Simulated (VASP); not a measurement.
All values below come from PBEsol GGA, VASP's PBE PAW potentials (set 64) (plane waves; VASP).

VASP input:

### POSCAR
```
CdI2
1
    2.1159915052    -3.6650050817     0.0000000000
    2.1159915052     3.6650050817    -0.0000000000
   -0.0000000000    -0.0000000000     6.9557156970
Cd I
1 2
Direct
  0.0000000000   0.0000000000   0.0000000000
  0.3333330000   0.6666670000   0.2449537792
  0.6666670000   0.3333330000   0.7550462208
```

### KPOINTS
```
k-points along high-symmetry lines
10
Line-mode
Reciprocal
  0.000000   0.000000   0.000000 ! GAMMA
  0.500000  -0.000000   0.000000 ! M

  0.500000  -0.000000   0.000000 ! M
  0.333333   0.333333   0.000000 ! K

  0.333333   0.333333   0.000000 ! K
  0.000000   0.000000   0.000000 ! GAMMA

  0.000000   0.000000   0.000000 ! GAMMA
  0.000000   0.000000   0.500000 ! A

  0.000000   0.000000   0.500000 ! A
  0.500000  -0.000000   0.500000 ! L

  0.500000  -0.000000   0.500000 ! L
  0.333333   0.333333   0.500000 ! H

  0.333333   0.333333   0.500000 ! H
  0.000000   0.000000   0.500000 ! A

  0.500000  -0.000000   0.500000 ! L
  0.500000  -0.000000   0.000000 ! M

  0.333333   0.333333   0.500000 ! H
  0.333333   0.333333   0.000000 ! K
```

INCAR:
```
LMAXMIX = 4   # l cut-off of mixed one-centre charges
LWAVE = .FALSE.
ISMEAR = 0   # Gaussian
PREC = Accurate
SIGMA = 0.05
ENCUT = 520   # plane-wave cut-off (eV)
SYSTEM = CdI2
LORBIT = 11   # lm-projected
LREAL = .FALSE.   # projection in real space or not
GGA = PS   # PBEsol
LCHARG = .FALSE.
ICHARG = 11
LASPH = .TRUE.   # aspherical one-centre terms
NELM = 100   # most electronic steps
EDIFF = 1E-7   # SCF stop (eV)
ALGO = Normal
```

POTCAR, in this order: Cd I (PBE.64 set). Program: vasp_std. Read from the step before: CHGCAR.

The run wrote:

File OUTCAR:
```
 ion  position               nearest neighbor table
   1  0.000  0.000  0.000-   2 2.98   3 2.98   3 2.98   2 2.98   3 2.98   2 2.98
   2  0.333  0.667  0.245-   1 2.98   1 2.98   1 2.98
   3  0.667  0.333  0.755-   1 2.98   1 2.98   1 2.98
  LATTYP: Found a hexagonal cell.
 ALAT       =     4.2319832584
 C/A-ratio  =     1.6436066195
 Subroutine PRICEL returns:
 Original cell was already a primitive cell.
 Subroutine GETGRP returns: Found 12 space group operations
The static configuration has the point symmetry D_3d.
The dynamic configuration has the point symmetry D_3d.
 Subroutine INISYM returns: Found 12 space group operations
   k-points           NKPTS =     90   k-points in BZ     NKDIM =     90   number of bands    NBANDS=     17
   number of dos      NEDOS =    301   number of ions     NIONS =      3
   total plane-waves  NPLWV =  55296
   dimension x,y,z NGX =    32 NGY =   32 NGZ =   54
   dimension x,y,z NGXF=    64 NGYF=   64 NGZF=  108
   ions per type =               1   2
   PREC   = accura    normal or accurate (medium, high low for compatibility)
   ISTART =      0    job   : 0-new  1-cont  2-samecut
   ICHARG =     11    charge: 1-file 2-atom 10-const
   ISPIN  =      1    spin polarized calculation?
   LNONCOLLINEAR =      F non collinear calculations
   LSORBIT =      F    spin-orbit coupling
   INIWAV =      1    electr: 0-lowe 1-rand  2-diag
   ENCUT  =  520.0 eV  38.22 Ry    6.18 a.u.   7.87  7.87 12.93*2*pi/ulx,y,z
   NELM   =    100;   NELMIN=  2; NELMDL= -5     # of ELM steps
   EDIFF  = 0.1E-06   stopping-criterion for ELM
   LREAL  =      F    real-space projection
   NLSPLINE    = F    spline interpolate recip. space projectors
   LMAXMIX     =    4 max onsite mixed and CHGCAR
   VOSKOWN=      0    Vosko Wilk Nusair interpolation
   EDIFFG = 0.1E-05   stopping-criterion for IOM
   NSW    =      0    number of steps for IOM
   NBLOCK =      1;   KBLOCK =      1    inner block; outer block
   IBRION =     -1    ionic relax: 0-MD 1-quasi-New 2-CG
   NFREE  =      0    steps in history (QN), initial steepest desc. (CG)
   ISIF   =      2    stress and relaxation
   ISYM   =      2    0-nonsym 1-usesym 2-fastsym
   TEIN   =    0.0    initial temperature
   TEBEG  =    0.0;   TEEND  =   0.0 temperature during run
   SMASS  =  -3.00    Nose mass-parameter (am)
   PSTRESS=    0.0 pullay stress
   NELECT =      26.0000    total number of electrons
   EFERMI =   0.00;   METHOD = LEGACY
   ISMEAR =     0;   SIGMA  =   0.05  broadening in eV -4-tet -1-fermi 0-gaus
   IALGO  =     38    algorithm
   LDIAG  =      T    sub-space diagonalisation (order eigenvalues)
   IMIX   =      4    mixing-type and parameters
     AMIX     =   0.40;   BMIX     =  1.00
     AMIX_MAG =   1.60;   BMIX_MAG =  1.00
     AMIN     =   0.10
   GGA     = PS    functional components
   VOSKOWN =     0    Vosko Wilk Nusair interpolation
   LHFCALC =     F    Hartree Fock is set to
   LHFONE  =     F    Hartree Fock one center treatment
   AEXX    =    0.0000 exact exchange contribution
   IVDW    =     0    specifies the selected vdW correction
   LEPSILON=     F    determine dielectric tensor
   LRPA    =     F    only Hartree local field effects (RPA)
  energy-cutoff  :      520.00
  volume of cell :      107.88
      direct lattice vectors                 reciprocal lattice vectors
     2.115991505 -3.665005082  0.000000000     0.236295845 -0.136425459  0.000000000
     2.115991505  3.665005082  0.000000000     0.236295845  0.136425459  0.000000000
     0.000000000  0.000000000  6.955715697     0.000000000  0.000000000  0.143766658
 k-point     1 :   0.0000 0.0000 0.0000  plane waves:    2875
 k-point     2 :   0.0556 0.0000 0.0000  plane waves:    2885
 k-point     3 :   0.1111 0.0000 0.0000  plane waves:    2887
 k-point     4 :   0.1667 0.0000 0.0000  plane waves:    2885
 k-point     5 :   0.2222 0.0000 0.0000  plane waves:    2894
 k-point     6 :   0.2778 0.0000 0.0000  plane waves:    2898
 k-point     7 :   0.3333 0.0000 0.0000  plane waves:    2886
 k-point     8 :   0.3889 0.0000 0.0000  plane waves:    2900
...
```

### OSZICAR
```
       N       E                     dE             d eps       ncg     rms          rms(c)
DAV:   1     0.162114675347E+03    0.16211E+03   -0.11825E+04  3060   0.131E+03
DAV:   2     0.304901905171E+01   -0.15907E+03   -0.15632E+03  3832   0.282E+02
DAV:   3    -0.564308903316E+01   -0.86921E+01   -0.86740E+01  3591   0.665E+01
DAV:   4    -0.577576223556E+01   -0.13267E+00   -0.13265E+00  4549   0.758E+00
DAV:   5    -0.577670243037E+01   -0.94019E-03   -0.94018E-03  3884   0.561E-01
DAV:   6    -0.577672821419E+01   -0.25784E-04   -0.25784E-04  4596   0.645E-02
DAV:   7    -0.577672869293E+01   -0.47874E-06   -0.47873E-06  3911   0.531E-03
DAV:   8    -0.577672871721E+01   -0.24285E-07   -0.24290E-07  3258   0.771E-04
   1 F= -.57767287E+01 E0= -.57767287E+01  d E =-.110987E-11
```

**OUTCAR**
```
 val. band max:        1.8340465918   @ k =   0.0000   0.0000   0.5000

 cond. band min:       4.1595884087   @ k =   0.5000   0.0000   0.3889



 k-point     1 :       0.0000    0.0000    0.0000
  band No.  band energies     occupation
      1     -10.3378      2.00000
      2      -9.6392      2.00000
      3      -5.7245      2.00000
      4      -5.7245      2.00000
      5      -5.6035      2.00000
      6      -5.5130      2.00000
      7      -5.5130      2.00000
      8      -1.9365      2.00000
      9       1.5262      2.00000
     10       1.5262      2.00000
     11       1.6364      2.00000
     12       1.7128      2.00000
     13       1.7128      2.00000
     14       4.2558      0.00000
     15       6.1740      0.00000
     16       8.0926      0.00000
     17       8.0926      0.00000

 k-point     2 :       0.0556    0.0000    0.0000
  band No.  band energies     occupation
      1     -10.3219      2.00000
      2      -9.6366      2.00000
      3      -5.7218      2.00000
      4      -5.7167      2.00000
      5      -5.5999      2.00000
      6      -5.5140      2.00000
      7      -5.5128      2.00000
      8      -1.9222      2.00000
      9       1.3105      2.00000
     10       1.4418      2.00000
     11       1.5791      2.00000
     12       1.7027      2.00000
     13       1.7542      2.00000
     14       4.4125      0.00000
     15       6.3148      0.00000
     16       7.9116      0.00000
     17       8.1416      0.00000

 k-point     3 :       0.1111    0.0000    0.0000
  band No.  band energies     occupation
      1     -10.2753      2.00000
      2      -9.6290      2.00000
      3      -5.7144      2.00000
      4      -5.6943      2.00000
      5      -5.5896      2.00000
      6      -5.5166      2.00000
      7      -5.5115      2.00000
      8      -1.8817      2.00000
      9       0.8610      2.00000
     10       1.2748      2.00000
     11       1.3404      2.00000
     12       1.6850      2.00000
...
```

The density is held fixed in this step, so its total energy and stress have no physical meaning. Without a dispersion term in the relaxation, distances and binding between the weakly bound layers, chains or molecules are unreliable, and so is what depends on them. Unless said otherwise, spin-orbit coupling is left out, though it shifts the bands of the heavy elements here.

The compound is CdI2 in the 1T layered structure. It was relaxed first.
